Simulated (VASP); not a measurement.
All values below come from PBE GGA, VASP's PBE PAW potentials (set 64) (plane waves; VASP).

VASP ran on this input.

**POSCAR**
```
Ge(111) with 2 NH2
8.145870
  1.0000000000   0.0000000000   0.0000000000
 -0.5000000000   0.8660253601   0.0000000000
  0.0000000000   0.0000000000   3.6494563503
Ge H N
32 8 2
Cartesian
  0.0002043695   0.0000847693   1.1159991879
  0.0000334813   0.2886924618   1.2144499613
 -0.0001505354   0.2885529419   1.5195521439
  0.2503314479   0.1445371440   1.6240094459
  0.2507082851   0.1447793807   1.9306921431
  0.0010664477   0.0009540108   2.0332216938
  0.4949864288   0.8635606207   2.3407769629
 -0.0024377953   0.2875269504   2.4389497977
 -0.2497956305   0.4330974494   1.1159991879
 -0.2499665188   0.7217051419   1.2144499613
 -0.2501505354   0.7215656220   1.5195521439
  0.0003314479   0.5775498240   1.6240094459
  0.0007082851   0.5777920608   1.9306921431
 -0.2489335523   0.4339666908   2.0332216938
  0.7449864288   0.4305479407   2.3407769629
 -0.2524377953   0.7205396305   2.4389497977
  0.0000089300   0.8660097597   1.1170113234
  0.5001728329   0.2887758310   1.2146725646
  0.5001386580   0.2887667305   1.5198978770
  0.7502612979   0.1445138205   1.6242851178
  0.7505692264   0.1448786927   1.9308590765
  0.5018193558   0.0011045966   2.0332895427
  0.5003576897   0.0004670154   2.3428794267
  0.4969427888   0.2871141405   2.4469851262
  0.2500089300   0.4329970796   1.1170113234
  0.2501728329   0.7217885111   1.2146725646
  0.2501386580   0.7217794105   1.5198978770
  0.5002612978   0.5775265005   1.6242851178
  0.5005692264   0.5778913727   1.9308590765
  0.2518193558   0.4341172766   2.0332895427
  0.2503576897   0.4334796955   2.3428794267
  0.2469427888   0.7201268205   2.4469851262
  0.0001528385   0.0000625075   0.9231319162
 -0.2498471615   0.4330751875   0.9231319162
  0.5002693230   0.0001347449   0.9240813372
  0.2502693230   0.4331474249   0.9240813372
 -0.3350393390   0.7958007842   2.7228661684
 -0.2576255705   0.6075557876   2.7223296224
 -0.0850393390   0.3627881041   2.7228661684
 -0.0076255705   0.1745431075   2.7223296224
 -0.2447051609   0.7228566078   2.6743648384
  0.0052948391   0.2898439277   2.6743648384
```

### KPOINTS
```
Automatic mesh
0
Gamma
4 4 1
0 0 0
```

### INCAR
```
LREAL = Auto   # projection in real space or not
LDIPOL = .True.
LVHAR = .True.
ALGO = Normal
SYMPREC = 1E-4
SIGMA = 0.05   # width (eV)
LASPH = .True.   # aspherical one-centre terms
DIPOL = 0.5 0.5 0.5
GGA = PE
EDIFF = 1E-6
NELM = 100
LWAVE = .False.
LORBIT = 11   # lm-projected
ENCUT = 450   # plane-wave cut-off (eV)
IDIPOL = 3
ISMEAR = 0   # Gaussian
PREC = Normal
SYSTEM = Ge(111) with 2 NH2
LCHARG = .False.
LMAXMIX = 4   # l cut-off of mixed one-centre charges
NELMIN = 4
```

POTCAR, in this order: Ge H N (PBE.64 set). Program: vasp_std. Read from the step before: WAVECAR.

The run wrote:

File OSZICAR:
```
       N       E                     dE             d eps       ncg     rms          rms(c)
DAV:   1    -0.185234790730E+03   -0.18523E+03   -0.37037E-05  2808   0.389E-02    0.877E-03
DAV:   2    -0.185234802125E+03   -0.11395E-04   -0.11395E-04  2752   0.770E-02    0.112E-02
DAV:   3    -0.185234773002E+03    0.29123E-04   -0.33681E-05  2432   0.433E-02    0.145E-03
DAV:   4    -0.185234773284E+03   -0.28213E-06   -0.51351E-06  2256   0.523E-03
   1 F= -.18523477E+03 E0= -.18522981E+03  d E =-.992060E-02
```

### OUTCAR
```
------------------------ aborting loop because EDIFF is reached ----------------------------------------
  FORCE on cell =-STRESS in cart. coord.  units (eV):
  Direction    XX          YY          ZZ          XY          YZ          ZX
  --------------------------------------------------------------------------------------
  Total        2.4748546      2.1177012     -0.8853198      0.1346580     -0.7056506     -0.7436682
  in kB        2.3210744      1.9861135     -0.8303086      0.1262908     -0.6618035     -0.6974589
  external PRESSURE =       1.1589598 kB  Pullay stress =       0.0000000 kB
  volume of cell :     1708.33
      direct lattice vectors                 reciprocal lattice vectors
     8.145870000  0.000000000  0.000000000     0.122761596  0.070876444  0.000000000
    -4.072935000  7.054530000  0.000000000     0.000000000  0.141752888  0.000000000
     0.000000000  0.000000000 29.727997000     0.000000000  0.000000000  0.033638324
 POSITION                                       TOTAL-FORCE (eV/Angst)
 -----------------------------------------------------------------------------------
      0.00166      0.00069      9.09078        -0.003618     -0.000983      0.024869
      0.00027      2.35165      9.89275        -0.021924     -0.013453      0.006181
     -0.00123      2.35051     12.37807         0.007952      0.005428      0.049555
      2.03917      1.17738     13.22897         0.013686      0.008582     -0.040730
      2.04224      1.17935     15.72717         0.031218      0.017777     -0.013186
      0.00869      0.00777     16.56236         0.004216      0.004233      0.036206
      4.03210      7.03445     19.06766        -0.046870     -0.026670     -0.047050
     -0.01986      2.34216     19.86737        -0.019506     -0.010440      0.068986
     -2.03480      3.52796      9.09078        -0.003618     -0.000983      0.024869
     -2.03619      5.87892      9.89275        -0.021924     -0.013453      0.006181
     -2.03769      5.87778     12.37807         0.007952      0.005428      0.049555
      0.00270      4.70465     13.22897         0.013686      0.008582     -0.040730
      0.00577      4.70662     15.72717         0.031218      0.017777     -0.013186
     -2.02778      3.53504     16.56236         0.004216      0.004233      0.036206
      6.06856      3.50719     19.06766        -0.046870     -0.026670     -0.047050
     -2.05633      5.86942     19.86737        -0.019506     -0.010440      0.068986
      0.00007      7.05440      9.09903         0.004151      0.003048     -0.028514
      4.07434      2.35233      9.89456         0.002380     -0.002837      0.000094
      4.07406      2.35226     12.38089         0.015036      0.008306      0.059666
      6.11153      1.17719     13.23122        -0.007648      0.002111     -0.045544
      6.11404      1.18016     15.72853         0.051629      0.035514     -0.007370
      4.08776      0.00900     16.56291         0.021960      0.018822      0.011279
      4.07585      0.00380     19.08479        -0.002191     -0.015402      0.024915
      4.04803      2.33879     19.93282        -0.073648     -0.034758      0.099935
      2.03654      3.52714      9.09903         0.004151      0.003048     -0.028514
      2.03788      5.87960      9.89456         0.002380     -0.002837      0.000094
      2.03760      5.87952     12.38089         0.015036      0.008306      0.059666
      4.07506      4.70446     13.23122        -0.007648      0.002111     -0.045544
      4.07757      4.70743     15.72853         0.051629      0.035514     -0.007370
      2.05129      3.53626     16.56291         0.021960      0.018822      0.011279
      2.03938      3.53107     19.08479        -0.002191     -0.015402      0.024915
      2.01156      5.86606     19.93282        -0.073648     -0.034758      0.099935
      0.00125      0.00051      7.51971         0.000069      0.000718      0.004903
     -2.03522      3.52777      7.51971         0.000069      0.000718      0.004903
      4.07513      0.00110      7.52745         0.001886      0.002138      0.025218
      2.03866      3.52836      7.52745         0.001886      0.002138      0.025218
     -2.72919      6.48249     22.18011         0.119144     -0.145614     -0.022103
     -2.09858      4.94907     22.17574        -0.123263      0.081455     -0.014103
     -0.69272      2.95522     22.18011         0.119144     -0.145614     -0.022103
     -0.06212      1.42181     22.17574        -0.123263      0.081455     -0.014103
     -1.99334      5.88830     21.78503         0.025341      0.062026     -0.193205
      0.04313      2.36103     21.78503         0.025341      0.062026     -0.193205
 -----------------------------------------------------------------------------------
    total drift:                                0.017505     -0.027334      0.233900
  FREE ENERGIE OF THE ION-ELECTRON SYSTEM (eV)
  ---------------------------------------------------
  free  energy   TOTEN  =      -185.2347732842 eV

  energy  without entropy=     -185.2248526832  energy(sigma->0) =     -185.22981298

 total charge

# of ion       s       p       d       tot
------------------------------------------
    1        1.113   1.278   0.067   2.458
    2        1.126   1.231   0.054   2.412
    3        1.134   1.207   0.054   2.395
    4        1.140   1.195   0.054   2.389
    5        1.144   1.199   0.053   2.396
    6        1.141   1.195   0.054   2.390
    7        1.140   1.216   0.053   2.408
    8        1.108   1.204   0.101   2.413
    9        1.113   1.278   0.067   2.458
   10        1.126   1.231   0.054   2.412
   11        1.134   1.207   0.054   2.395
   12        1.140   1.195   0.054   2.389
   13        1.144   1.199   0.053   2.396
   14        1.141   1.195   0.054   2.390
   15        1.140   1.216   0.053   2.408
   16        1.108   1.204   0.101   2.413
   17        1.111   1.280   0.067   2.458
   18        1.125   1.231   0.054   2.410
   19        1.132   1.210   0.054   2.396
   20        1.135   1.202   0.054   2.391
   21        1.136   1.205   0.054   2.394
   22        1.147   1.176   0.055   2.378
   23        1.143   1.195   0.053   2.391
   24        1.198   1.087   0.041   2.326
   25        1.111   1.280   0.067   2.458
   26        1.125   1.231   0.054   2.410
   27        1.132   1.210   0.054   2.396
   28        1.135   1.202   0.054   2.391
   29        1.136   1.205   0.054   2.394
   30        1.147   1.176   0.055   2.378
   31        1.143   1.195   0.053   2.391
   32        1.198   1.087   0.041   2.326
   33        0.527   0.011   0.000   0.538
   34        0.527   0.011   0.000   0.538
   35        0.527   0.011   0.000   0.537
   36        0.527   0.011   0.000   0.537
   37        0.635   0.080   0.000   0.715
   38        0.638   0.081   0.000   0.719
   39        0.635   0.080   0.000   0.715
   40        0.638   0.081   0.000   0.719
   41        1.236   2.612   0.000   3.848
   42        1.236   2.612   0.000   3.848
...
```
(Selected blocks of OUTCAR.)

This is a single-point run: the atoms were held fixed, and forces of up to 0.20 eV/Å remain. It has no spin polarisation, though two of the four top Ge atoms carry no NH2 and keep a dangling bond, so a magnetic state was not tried.

The cell is a thin slab with vacuum, built from Ge (diamond).
